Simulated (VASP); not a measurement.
InP (space group P6_3mc): the band gap from VASP (plane waves, PAW) at several levels of theory. Gaps are without spin-orbit coupling. Each level names its cell: its own relaxed one, PBE's, or the starting one. A gap is the smallest over the k-mesh and a band path; hybrids may have named points in place of the path, and GW has the mesh alone.

```csv
level,band gap (eV)
PBEsol (own cell),0.64
r2SCAN (own cell),1.11
HSE06 (PBE cell),1.30
```

The cell of the PBEsol (own cell) run:

```
CELL_PARAMETERS angstrom
      4.14964     0.00000     0.00000
     -2.07482     3.59369     0.00000
      0.00000     0.00000     6.80462
ATOMIC_POSITIONS crystal
  In 0.66667 0.33333 0.50010
  In 0.33333 0.66667 0.00010
  P  0.66667 0.33333 0.87490
  P  0.33333 0.66667 0.37490
```

Only levels that ran to the end are used. Left out are those held back, those with too coarse a band path, GW runs whose mesh misses a band edge, hybrids' fits of cells that aren't cubic and levels without matching references; a question may draw on a part of the rest.

The structure comes from a computed database's InP entry (P6_3mc); how it stands against other phases isn't given here.
